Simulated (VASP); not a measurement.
Computed with LDA (Ceperley-Alder, Perdew-Zunger), VASP's LDA PAW potentials (set 64) (plane waves; VASP).

VASP ran on this input.

POSCAR:
```
InSb
1
    0.0000000000     3.2275454791     3.2275454791
    3.2275454791     0.0000000000     3.2275454791
    3.2275454791     3.2275454791     0.0000000000
In Sb
1 1
Direct
  0.0000000000   0.0000000000   0.0000000000
  0.2500000000   0.2500000000   0.2500000000
```

KPOINTS:
```
k-points along high-symmetry lines
15
Line-mode
Reciprocal
  0.000000   0.000000   0.000000 ! GAMMA
 -0.500000  -0.500000   0.000000 ! X

 -0.500000  -0.500000   0.000000 ! X
 -0.375000  -0.375000   0.250000 ! U

 -0.375000   0.000000   0.375000 ! K
  0.000000   0.000000   0.000000 ! GAMMA

  0.000000   0.000000   0.000000 ! GAMMA
  0.000000   0.000000   0.500000 ! L

  0.000000   0.000000   0.500000 ! L
 -0.500000  -0.250000   0.250000 ! W

 -0.500000  -0.250000   0.250000 ! W
 -0.500000  -0.500000   0.000000 ! X
```

### INCAR
```
ALGO = Normal
EDIFF = 1E-7
ENCUT = 400
ICHARG = 11
ISMEAR = 0
LASPH = T
LCHARG = F
LMAXMIX = 4
LORBIT = 11
LREAL = F
LWAVE = F
NELM = 100
PREC = Accurate
SIGMA = 0.05
SYSTEM = InSb
```

POTCAR, in this order: In_d Sb (LDA.64 set). Program: vasp_std. Read from the step before: CHGCAR.

Output of the run:

OUTCAR:
```
 ion  position               nearest neighbor table
   1  0.000  0.000  0.000-   2 2.80   2 2.80   2 2.80   2 2.80
   2  0.250  0.250  0.250-   1 2.80   1 2.80   1 2.80   1 2.80
  LATTYP: Found a face centered cubic cell.
 ALAT       =     6.4550909582
 Subroutine PRICEL returns:
 Original cell was already a primitive cell.
 Subroutine GETGRP returns: Found 24 space group operations
The static configuration has the point symmetry T_d .
The dynamic configuration has the point symmetry T_d .
 Subroutine INISYM returns: Found 24 space group operations
   k-points           NKPTS =     90   k-points in BZ     NKDIM =     90   number of bands    NBANDS=     13
   number of dos      NEDOS =    301   number of ions     NIONS =      2
   total plane-waves  NPLWV =  27000
   dimension x,y,z NGX =    30 NGY =   30 NGZ =   30
   dimension x,y,z NGXF=    60 NGYF=   60 NGZF=   60
   ions per type =               1   1
   PREC   = accura    normal or accurate (medium, high low for compatibility)
   ISTART =      0    job   : 0-new  1-cont  2-samecut
   ICHARG =     11    charge: 1-file 2-atom 10-const
   ISPIN  =      1    spin polarized calculation?
   LNONCOLLINEAR =      F non collinear calculations
   LSORBIT =      F    spin-orbit coupling
   INIWAV =      1    electr: 0-lowe 1-rand  2-diag
   ENCUT  =  400.0 eV  29.40 Ry    5.42 a.u.   7.44  7.44  7.44*2*pi/ulx,y,z
   NELM   =    100;   NELMIN=  2; NELMDL= -5     # of ELM steps
   EDIFF  = 0.1E-06   stopping-criterion for ELM
   LREAL  =      F    real-space projection
   NLSPLINE    = F    spline interpolate recip. space projectors
   LMAXMIX     =    4 max onsite mixed and CHGCAR
   VOSKOWN=      0    Vosko Wilk Nusair interpolation
   EDIFFG = 0.1E-05   stopping-criterion for IOM
   NSW    =      0    number of steps for IOM
   NBLOCK =      1;   KBLOCK =      1    inner block; outer block
   IBRION =     -1    ionic relax: 0-MD 1-quasi-New 2-CG
   NFREE  =      0    steps in history (QN), initial steepest desc. (CG)
   ISIF   =      2    stress and relaxation
   ISYM   =      2    0-nonsym 1-usesym 2-fastsym
   TEIN   =    0.0    initial temperature
   TEBEG  =    0.0;   TEEND  =   0.0 temperature during run
   SMASS  =  -3.00    Nose mass-parameter (am)
   PSTRESS=    0.0 pullay stress
   NELECT =      18.0000    total number of electrons
   EFERMI =   0.00;   METHOD = LEGACY
   ISMEAR =     0;   SIGMA  =   0.05  broadening in eV -4-tet -1-fermi 0-gaus
   IALGO  =     38    algorithm
   LDIAG  =      T    sub-space diagonalisation (order eigenvalues)
   IMIX   =      4    mixing-type and parameters
     AMIX     =   0.40;   BMIX     =  1.00
     AMIX_MAG =   1.60;   BMIX_MAG =  1.00
     AMIN     =   0.10
   GGA     = CA    functional components
   VOSKOWN =     0    Vosko Wilk Nusair interpolation
   LHFCALC =     F    Hartree Fock is set to
   LHFONE  =     F    Hartree Fock one center treatment
   AEXX    =    0.0000 exact exchange contribution
   IVDW    =     0    specifies the selected vdW correction
   LEPSILON=     F    determine dielectric tensor
   LRPA    =     F    only Hartree local field effects (RPA)
  energy-cutoff  :      400.00
  volume of cell :       67.24
      direct lattice vectors                 reciprocal lattice vectors
     0.000000000  3.227545479  3.227545479    -0.154916485  0.154916485  0.154916485
     3.227545479  0.000000000  3.227545479     0.154916485 -0.154916485  0.154916485
     3.227545479  3.227545479  0.000000000     0.154916485  0.154916485 -0.154916485
 k-point     1 :   0.0000 0.0000 0.0000  plane waves:    1243
 k-point     2 :  -0.0357-0.0357 0.0000  plane waves:    1243
 k-point     3 :  -0.0714-0.0714 0.0000  plane waves:    1239
 k-point     4 :  -0.1071-0.1071 0.0000  plane waves:    1231
 k-point     5 :  -0.1429-0.1429 0.0000  plane waves:    1231
 k-point     6 :  -0.1786-0.1786 0.0000  plane waves:    1235
 k-point     7 :  -0.2143-0.2143 0.0000  plane waves:    1219
 k-point     8 :  -0.2500-0.2500 0.0000  plane waves:    1243
 k-point     9 :  -0.2857-0.2857 0.0000  plane waves:    1238
 k-point    10 :  -0.3214-0.3214 0.0000  plane waves:    1222
...
```

**OSZICAR**
```
       N       E                     dE             d eps       ncg     rms          rms(c)
DAV:   1     0.104186769709E+03    0.10419E+03   -0.70287E+03  2340   0.115E+03
DAV:   2     0.257955752218E+00   -0.10393E+03   -0.10149E+03  2510   0.284E+02
DAV:   3    -0.669957035715E+01   -0.69575E+01   -0.68141E+01  3030   0.831E+01
DAV:   4    -0.689024243354E+01   -0.19067E+00   -0.19027E+00  2940   0.164E+01
DAV:   5    -0.689800162175E+01   -0.77592E-02   -0.77583E-02  3335   0.259E+00
DAV:   6    -0.689818366388E+01   -0.18204E-03   -0.18204E-03  2995   0.367E-01
DAV:   7    -0.689818958229E+01   -0.59184E-05   -0.59184E-05  3445   0.629E-02
DAV:   8    -0.689818967086E+01   -0.88575E-07   -0.88640E-07  2951   0.814E-03
   1 F= -.68981897E+01 E0= -.68966753E+01  d E =-.302878E-02
```

**OUTCAR**
```
 val. band max:        5.0082925648   @ k =   0.0000   0.0000   0.0000

 cond. band min:       5.2964162900   @ k =   0.0000   0.0000   0.0357



 k-point     1 :       0.0000    0.0000    0.0000
  band No.  band energies     occupation
      1      -9.5736      2.00000
      2      -9.5736      2.00000
      3      -9.5736      2.00000
      4      -9.4832      2.00000
      5      -9.4832      2.00000
      6      -5.8355      2.00000
      7       4.7057      2.00000
      8       5.0083      1.44311
      9       5.0083      1.44311
     10       5.0083      1.44310
     11       7.9167      0.00000
     12       7.9167      0.00000
     13       7.9167      0.00000

 k-point     2 :      -0.0357   -0.0357    0.0000
  band No.  band energies     occupation
      1      -9.5749      2.00000
      2      -9.5731      2.00000
      3      -9.5731      2.00000
      4      -9.4834      2.00000
      5      -9.4831      2.00000
      6      -5.8196      2.00000
      7       4.3070      2.00000
      8       4.9478      1.97845
      9       4.9478      1.97845
     10       5.4011      0.00000
     11       7.8519      0.00000
     12       7.9960      0.00000
     13       7.9960      0.00000

 k-point     3 :      -0.0714   -0.0714    0.0000
  band No.  band energies     occupation
      1      -9.5785      2.00000
      2      -9.5714      2.00000
      3      -9.5714      2.00000
      4      -9.4839      2.00000
      5      -9.4827      2.00000
      6      -5.7720      2.00000
      7       3.7891      2.00000
      8       4.7848      2.00000
      9       4.7848      2.00000
     10       5.8965      0.00000
     11       7.6865      0.00000
     12       8.2156      0.00000
     13       8.2156      0.00000

 k-point     4 :      -0.1071   -0.1071    0.0000
  band No.  band energies     occupation
      1      -9.5842      2.00000
      2      -9.5686      2.00000
      3      -9.5686      2.00000
      4      -9.4849      2.00000
...
```

The density is held fixed in this step, so its total energy and stress have no physical meaning. The printed band edges don't give a gap either: at Γ, bands 8 to 10 are degenerate at 5.0083 eV and partly filled, though the 18 electrons fill only nine bands. At this level and volume InSb thus comes out with zero gap. Unless said otherwise, spin-orbit coupling is left out, though it shifts the bands of the heavy elements here.

The structure comes from a computed database's InSb entry (F-43m); how it stands against other phases isn't given here. It was relaxed first, which changed the volume by -8 %.
